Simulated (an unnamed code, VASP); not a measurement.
# ReF2 (2H ReF2 monolayer): VASP beside the unnamed code, part 2 of 2

One calculation is typed for both programs; each brings its own data sets. How far apart do they land? Of the first pair: The structure shown is the start of the unnamed-code relaxation below; VASP solves that cell, so the two are compared at the walk's first step.

VASP 6.6.1 and the unnamed code.

So far: Starting point; the unnamed code: relaxation, PBE.

### Step 3. VASP: single point, PBE, start cell, pair 1

Level of this step: VASP Kohn-Sham DFT of a periodic cell, PBE, VASP PAW PBE potentials, recommended, spin-polarised from a ferromagnetic start (one magnetic atom a cell); plane waves and PAW (Re, F) (VASP).

The same cell, functional, mesh and smearing now go to VASP, with its own data sets.

Lines of VASP's logs that name or quote its potential files are left out.

Input file INCAR:

```
PREC = Accurate ; ENCUT = 520
EDIFF = 1E-6 ; ISMEAR = -1
SIGMA = 0.05 ; LREAL = False
LASPH = True ; NELM = 150
ALGO = Normal ; ISIF = 2
LWAVE = False ; LCHARG = False
ISPIN = 2 ; MAGMOM = 2 0 0
LORBIT = 11 ; LMAXMIX = 4
GGA = PE ; NBANDS = 22
```

Input file POSCAR:

```
ReF2
1.0
    2.6499200000      0.0000000000      0.0000000000
   -1.3249600000      2.2948980000      0.0000000000
    0.0000000000      0.0000000000     15.6900000000
Re F
1 2
Direct
    0.0000000000      0.0000000000      0.5000000000
    0.3333333300      0.6666666700      0.5858502300
    0.3333333300      0.6666666700      0.4141497700
```

Input file KPOINTS:

```
Automatic mesh
0
Gamma
  7 7 1
```

PAW data sets: Re and F (PBE family, release 64).

Run with:

```console
> mpirun -np 1 vasp_std > vasp.out
```

Numbers of over 12 decimals in the logs are rounded to 6 here.

Output:

```text
[banner, memory and clock lines left out]
POSCAR found type information on POSCAR ReF
 POSCAR found :  2 types and       3 ions
 LDA part: xc-table for (Slater+PW92), standard interpolation
 POSCAR, INCAR and KPOINTS ok, starting setup
 FFT: planning ... GRIDC
 FFT: planning ... GRID_SOFT
 FFT: planning ... GRID
 WAVECAR not read
 entering main loop
N       E                     dE             d eps       ncg     rms          rms(c)
DAV:   1     0.125373288689E+03    0.12537E+03   -0.97463E+03  1112   0.838E+02
DAV:   2    -0.106736535796E+02   -0.13605E+03   -0.12998E+03  1162   0.266E+02
DAV:   3    -0.165287660519E+02   -0.58551E+01   -0.58347E+01  1058   0.622E+01
DAV:   4    -0.165775924667E+02   -0.48826E-01   -0.48766E-01   880   0.425E+00
DAV:   5    -0.165797759014E+02   -0.21834E-02   -0.21833E-02  1164   0.107E+00    0.442E+01
DAV:   6    -0.151003623293E+02    0.14794E+01   -0.43902E+00   984   0.326E+01    0.244E+01
DAV:   7    -0.146058953745E+02    0.49447E+00   -0.80403E-01   954   0.119E+01    0.600E+00
DAV:   8    -0.147928048787E+02   -0.18691E+00   -0.11691E-01   880   0.592E+00    0.144E+00
DAV:   9    -0.149635660050E+02   -0.17076E+00   -0.26152E-02   880   0.111E+00    0.461E-01
DAV:  10    -0.151515362381E+02   -0.18797E+00   -0.34011E-02   792   0.107E+00    0.279E-01
DAV:  11    -0.152098656730E+02   -0.58329E-01   -0.47453E-03   880   0.352E-01    0.202E-01
DAV:  12    -0.152562797242E+02   -0.46414E-01   -0.38521E-03   828   0.248E-01    0.132E-01
DAV:  13    -0.152808742615E+02   -0.24595E-01   -0.23856E-03   816   0.273E-01    0.726E-02
DAV:  14    -0.152829177811E+02   -0.20435E-02   -0.25130E-04   888   0.961E-02    0.317E-02
DAV:  15    -0.152834937514E+02   -0.57597E-03   -0.51125E-05   882   0.425E-02    0.121E-02
DAV:  16    -0.152839036506E+02   -0.40990E-03   -0.20701E-05   774   0.210E-02    0.577E-03
DAV:  17    -0.152840909680E+02   -0.18732E-03   -0.97323E-06   734   0.112E-02    0.277E-03
DAV:  18    -0.152842186690E+02   -0.12770E-03   -0.12328E-05   712   0.126E-02    0.493E-03
DAV:  19    -0.152842567068E+02   -0.38038E-04   -0.47553E-06   692   0.960E-03    0.468E-03
DAV:  20    -0.152842699400E+02   -0.13233E-04   -0.73820E-07   618   0.745E-03    0.428E-03
DAV:  21    -0.152842773804E+02   -0.74404E-05   -0.83909E-07   676   0.618E-03    0.209E-03
DAV:  22    -0.152842829684E+02   -0.55880E-05   -0.52586E-07   654   0.685E-03    0.354E-03
DAV:  23    -0.152842836922E+02   -0.72378E-06   -0.12201E-07   706   0.543E-03
   1 F= -.15284284E+02 E0= -.15278156E+02  d E =-.122549E-01  mag=     1.1655
```

Parts of OUTCAR (step 3):

```text
 ion  position               nearest neighbor table
   1  0.000  0.000  0.500-   2 2.04   3 2.04   2 2.04   3 2.04   2 2.04   3 2.04
   2  0.333  0.667  0.586-   1 2.04   1 2.04   1 2.04
   3  0.333  0.667  0.414-   1 2.04   1 2.04   1 2.04

The overall configuration has the point symmetry D_3h.

----------------------------------------------------------------------------------------

  volume of cell :      95.4155

  direct lattice vectors                    reciprocal lattice vectors
     2.649920000  0.000000000  0.000000000     0.377369883  0.217874607  0.000000000
    -1.324960000  2.294898000  0.000000000     0.000000000  0.435749214  0.000000000
     0.000000000  0.000000000 15.690000000     0.000000000  0.000000000  0.063734863

 Following reciprocal coordinates:
            Coordinates               Weight
  0.000000  0.000000  0.000000      1.000000
  0.142857  0.000000  0.000000      6.000000
  0.285714  0.000000  0.000000      6.000000
  0.428571 -0.000000  0.000000      6.000000
  0.142857  0.142857  0.000000      6.000000
  0.285714  0.142857  0.000000     12.000000
  0.428571  0.142857  0.000000      6.000000
  0.285714  0.285714  0.000000      6.000000
   k-points           NKPTS =      8   k-points in BZ     NKDIM =      8   number of bands    NBANDS=     22
   number of dos      NEDOS =    301   number of ions     NIONS =      3
   total plane-waves  NPLWV =  48000
   dimension x,y,z NGX =    20 NGY =   20 NGZ =  120
   dimension x,y,z NGXF=    40 NGYF=   40 NGZF=  240
[...]
10      -0.6501      1.00000
     11       0.0671      0.78506
     12       0.8639      0.00000
     13       1.1193      0.00000
     14       9.3127      0.00000
     15       9.5310      0.00000
     16       9.5846      0.00000
     17      11.0809      0.00000
     18      11.4816      0.00000
     19      11.8801      0.00000
     20      12.0405      0.00000
     21      12.8254      0.00000
     22      13.3698      0.00000
 Fermi energy:         0.1318693161

 spin component 2

 k-point     1 :       0.0000    0.0000    0.0000
  band No.  band energies     occupation
      1     -28.5771      1.00000
      2     -27.7466      1.00000
      3     -11.9445      1.00000
      4      -8.8244      1.00000
      5      -8.8244      1.00000
      6      -8.6864      1.00000
      7      -8.3320      1.00000
      8      -8.3320      1.00000
      9      -4.5651      1.00000
     10      -1.7301      1.00000
     11      -1.7301      1.00000
     12       0.1956      0.21846
     13       1.1364      0.00000
     14       1.1364      0.00000
     15       3.0664      0.00000
     16       3.2871      0.00000
     17       4.7332      0.00000
     18       5.4618      0.00000
     19       7.7909      0.00000
     20       8.2036      0.00000
     21      11.5433      0.00000
     22      13.1629      0.00000

 k-point     2 :       0.1429    0.0000    0.0000
  band No.  band energies     occupation
      1     -28.3881      1.00000
      2     -27.7446      1.00000
      3     -11.4457      1.00000
      4      -9.5446      1.00000
      5      -9.2831      1.00000
      6      -8.6659      1.00000
      7      -8.5897      1.00000
      8      -8.2598      1.00000
      9      -4.6128      1.00000
     10      -1.7796      1.00000
     11      -1.1523      1.00000
     12       0.5780      0.00013
     13       1.2730      0.00000
     14       1.3492      0.00000
     15       3.7821      0.00000
     16       3.8889      0.00000
     17       5.3189      0.00000
     18       6.2944      0.00000
     19       8.7524      0.00000
     20       8.7845      0.00000
     21      12.1372      0.00000
     22      13.5591      0.00000

 k-point     3 :       0.2857    0.0000    0.0000
  band No.  band energies     occupation
      1     -27.9692      1.00000
      2     -27.7410      1.00000
      3     -11.1694      1.00000
      4     -10.1733      1.00000
      5     -10.1692      1.00000
      6      -9.1151      1.00000
      7      -8.5726      1.00000
      8      -8.4211      1.00000
      9      -4.8899      1.00000
     10      -0.7756      1.00000
     11       0.2643      0.06607
     12       0.6255      0.00005
     13       1.7449      0.00000
     14       3.4173      0.00000
     15       5.4715      0.00000
     16       5.5698      0.00000
     17       6.9538      0.00000
     18       8.0980      0.00000
     19      10.2099      0.00000
     20      10.9959      0.00000
     21      13.8082      0.00000
     22      14.0344      0.00000

 k-point     4 :       0.4286   -0.0000    0.0000
  band No.  band energies     occupation
      1     -27.7393      1.00000
      2     -27.6375      1.00000
      3     -11.7231      1.00000
      4     -10.8298      1.00000
      5     -10.1520      1.00000
      6      -9.4941      1.00000
      7      -8.8386      1.00000
      8      -8.3170      1.00000
      9      -4.8632      1.00000
     10       0.2848      0.04486
     11       1.0755      0.00000
     12       1.9935      0.00000
     13       2.8210      0.00000
     14       5.8184      0.00000
     15       8.1244      0.00000
     16       8.1652      0.00000
     17       9.5746      0.00000
     18      10.6693      0.00000
     19      11.5265      0.00000
     20      11.7783      0.00000
     21      12.1062      0.00000
     22      13.0449      0.00000

 k-point     5 :       0.1429    0.1429    0.0000
  band No.  band energies     occupation
      1     -28.0836      1.00000
      2     -27.7410      1.00000
      3     -10.8339      1.00000
      4     -10.3002      1.00000
      5      -9.7748      1.00000
      6      -9.3657      1.00000
      7      -8.5533      1.00000
      8      -8.2581      1.00000
      9      -4.7351      1.00000
     10      -1.7140      1.00000
     11       0.3732      0.00795
     12       0.4406      0.00208
     13       1.4863      0.00000
     14       2.9078      0.00000
     15       4.9391      0.00000
     16       5.0290      0.00000
     17       6.4219      0.00000
     18       7.5463      0.00000
     19       9.7452      0.00000
     20      10.3685      0.00000
     21      13.3220      0.00000
     22      13.9947      0.00000

 k-point     6 :       0.2857    0.1429    0.0000
  band No.  band energies     occupation
      1     -27.7351      1.00000
      2     -27.7071      1.00000
      3     -11.1838      1.00000
      4     -10.6834      1.00000
      5     -10.1210      1.00000
      6      -9.6697      1.00000
      7      -8.6495      1.00000
      8      -8.5662      1.00000
      9      -4.6126      1.00000
     10      -0.6496      1.00000
     11       0.5742      0.00014
     12       1.6846      0.00000
     13       2.1290      0.00000
     14       5.7694      0.00000
     15       7.0994      0.00000
     16       7.1853      0.00000
     17       8.5463      0.00000
     18       9.7111      0.00000
     19      11.5621      0.00000
     20      12.5385      0.00000
     21      13.4321      0.00000
     22      13.6210      0.00000

------------------------ aborting loop because EDIFF is reached ----------------------------------------

  FORCE on cell =-STRESS in cart. coord.  units (eV):
  Direction    XX          YY          ZZ          XY          YZ          ZX
  --------------------------------------------------------------------------------------
  augment    44.65382    44.65392    45.25032     0.00009     0.00000     0.00000
  -------------------------------------------------------------------------------------
  Total       12.3494282     12.3494277     20.8098251      0.0000000      0.0000000     -0.0000000
  in kB      207.3663752    207.3663683    349.4297837      0.0000000      0.0000000     -0.0000000
  external PRESSURE =     254.7208424 kB  Pullay stress =       0.0000000 kB

 VOLUME and BASIS-vectors are now :
 -----------------------------------------------------------------------------
  energy-cutoff  :      520.00
  volume of cell :       95.42
      direct lattice vectors                 reciprocal lattice vectors
     2.649920000  0.000000000  0.000000000     0.377369883  0.217874607  0.000000000
    -1.324960000  2.294898000  0.000000000     0.000000000  0.435749214  0.000000000
     0.000000000  0.000000000 15.690000000     0.000000000  0.000000000  0.063734863

 POSITION                                       TOTAL-FORCE (eV/Angst)
 -----------------------------------------------------------------------------------
      0.00000      0.00000      7.84500         0.000000      0.000000      0.000000
     -0.00000      1.52993      9.19199         0.000000     -0.000000      7.768385
     -0.00000      1.52993      6.49801        -0.000000     -0.000000     -7.768385
 -----------------------------------------------------------------------------------
    total drift:                                0.000045     -0.000024      0.000000

  FREE ENERGIE OF THE ION-ELECTRON SYSTEM (eV)
  ---------------------------------------------------
  free  energy   TOTEN  =       -15.2842836922 eV

  energy  without entropy=      -15.2720287774  energy(sigma->0) =      -15.27815623

 total charge
# of ion       s       p       d       tot
------------------------------------------
    1        0.480   0.666   5.194   6.340
    2        1.757   4.382   0.000   6.139
    3        1.757   4.382   0.000   6.139
--------------------------------------------------
tot          3.994   9.430   5.194  18.619

 magnetization (x)
# of ion       s       p       d       tot
------------------------------------------
    1        0.007   0.005   0.861   0.874
    2        0.014   0.081   0.000   0.095
    3        0.014   0.081   0.000   0.095
--------------------------------------------------
tot          0.035   0.166   0.861   1.063

[... 2 further parts left out ...]
```

The cell holds one magnetic atom, so no antiferromagnetic order fits into it.

### Step 4. Differences

Known differences besides the potentials themselves: the data sets hold 29 valence electrons in the unnamed code (on its default PAW (the set named soft_2) files) and 21 in VASP; the cutoff is 420 eV in the unnamed code and 520 eV in VASP. Total energies have different zeros and are not compared.

Forces (eV/Å; atoms numbered as in POSCAR):

| atom | unnamed code x, y, z | VASP x, y, z |
| --- | --- | --- |
| Re1 | 0.000, 0.000, 0.000 | 0.000, 0.000, 0.000 |
| F2 | 0.000, 0.000, 7.406 | 0.000, 0.000, 7.768 |
| F3 | 0.000, 0.000, -7.406 | 0.000, 0.000, -7.768 |

The forces differ by 171 meV/Å r.m.s., which is 4.7 % of the r.m.s. force of 3.662 eV/Å (both taken over all components). Moments aren't recorded for both runs of this pair, so they may hold unlike magnetic states. Where the cell holds vacuum, a pressure given here is an average over it and none of the material.

### Step 5. The unnamed code: relaxation, PBE

This run makes the geometry at which the two programs are then compared.

The structure compared here is the end of the unnamed-code relaxation.

This is the run of step 2 again, met here at its other cell.

### Step 6. VASP: single point, PBE, cell relaxed in part, pair 2

The same cell, functional, mesh and smearing now go to VASP, with its own data sets.

Input file INCAR:

```
PREC = Accurate
ENCUT = 520
EDIFF = 1E-7
ISMEAR = -1
SIGMA = 0.05
LREAL = False
LASPH = True
NELM = 150
ALGO = Normal
ISIF = 2
LWAVE = False
LCHARG = True
ISPIN = 2
MAGMOM = 2 0 0
LORBIT = 11
LMAXMIX = 4
GGA = PE
LELF = True
LVHAR = True
NBANDS = 22
```

Input file POSCAR:

```
ReF2
1.0
    2.6595191214      0.0000000000      0.0000000000
   -1.3297595607      2.3032111210      0.0000000000
    0.0000000000      0.0000000000     15.6900000000
Re F
1 2
Direct
    0.0000000000      0.0000000000      0.5000000000
    0.3333333333      0.6666666667      0.6094334491
    0.3333333333      0.6666666667      0.3905665509
```

Input file KPOINTS:

```
regular mesh
0
Gamma
  7 7 1
```

Run with:

```console
> mpirun -np 1 vasp_std > vasp.out
```

Output:

```text
[... set-up lines as in an earlier step ...]
 entering main loop
N       E                     dE             d eps       ncg     rms          rms(c)
DAV:   1     0.119538397792E+03    0.11954E+03   -0.95843E+03  1088   0.839E+02
DAV:   2    -0.137727545744E+02   -0.13331E+03   -0.12684E+03  1140   0.255E+02
DAV:   3    -0.202696230414E+02   -0.64969E+01   -0.64656E+01  1086   0.647E+01
DAV:   4    -0.203098022205E+02   -0.40179E-01   -0.40164E-01   876   0.414E+00
[...]
DAV:  27    -0.179497352306E+02   -0.65585E-06   -0.22675E-08   640   0.248E-03    0.431E-04
DAV:  28    -0.179497350260E+02    0.20463E-06   -0.33229E-08   694   0.209E-03    0.154E-03
DAV:  29    -0.179497351182E+02   -0.92227E-07   -0.98989E-09   686   0.268E-03
   1 F= -.17949735E+02 E0= -.17939508E+02  d E =-.204535E-01  mag=     0.0003
```

Hardware: 1 MPI rank of an x86-64 processor (model not recorded), shared host.

OUTCAR, selected parts (step 6):

```text
 POSITION                                       TOTAL-FORCE (eV/Angst)
 -----------------------------------------------------------------------------------
      0.00000      0.00000      7.84500         0.000000      0.000000     -0.000000
     -0.00000      1.53547      9.56201        -0.000000      0.000000      0.041375
     -0.00000      1.53547      6.12799        -0.000000      0.000000     -0.041375
 -----------------------------------------------------------------------------------
    total drift:                               -0.000003      0.000002     -0.000000

  FREE ENERGIE OF THE ION-ELECTRON SYSTEM (eV)
  ---------------------------------------------------
  free  energy   TOTEN  =       -17.9497351182 eV

  energy  without entropy=      -17.9292816361  energy(sigma->0) =      -17.93950838

 magnetization (x)
# of ion       s       p       d       tot
------------------------------------------
    1        0.000  -0.000   0.000   0.000
    2        0.000   0.000   0.000   0.000
    3        0.000   0.000   0.000   0.000
--------------------------------------------------
tot          0.000   0.000   0.000   0.000
```

The moments of VASP's start collapse, so its state is non-magnetic. With spin, VASP writes an ELF for each channel.

### Step 7. Differences

What differs besides the data sets and the points named for the pairs above, as far as they apply: the data sets hold 29 valence electrons in the unnamed code (on its default PAW (the set named soft_2) files) and 21 in VASP; the unnamed code's pressure holds a Pulay correction, VASP's none. Total energies have different zeros and are not compared.

The two programs side by side:

| quantity | unnamed code | VASP | difference |
| --- | --- | --- | --- |
| pressure (GPa) | 0.02 | 0.02 | 0.00 |

The largest component of a force difference here is 41 meV/Å. Where the cell holds vacuum, a pressure given here is an average over it and none of the material.

### Step 8. Summary of results

| Quantity | Value |
| --- | --- |
| r.m.s. force difference (single point, PBE, start cell, pair 1) | 4.7 % of the r.m.s. force |
| r.m.s. force difference (single point, PBE, cell relaxed in part, pair 2) | 19 meV/Å |

**Reading.** The r.m.s. force difference is 19 meV/Å (single point, PBE, cell relaxed in part, pair 2), beyond the 12 meV/Å picked in this series as the mark of a large difference. The data sets hold unlike numbers of valence electrons (29 in the unnamed code and 21 in VASP), so part of the differences may come from the potentials. What causes the difference of the single point, PBE, start cell, pair 1 pair stays open here. What causes the difference of the single point, PBE, cell relaxed in part, pair 2 pair stays open here. How closely two codes agree says nothing of how well the functional describes the real material.

[Lines on the potential files, build, host, timing and source positions are cut from VASP's logs without a mark.]

[Logs are printed without paths, hosts, clocks, repeated set-up lines and the standing remarks that a program may print on its own settings, such as how far it seeks lower states.]

[Hosts, paths, dates, database ids (printed as entryN), source tags and the programs' standing remarks are cut or masked in the printed files.]

[VASP runs that did not converge can be left out without a line of their own.]
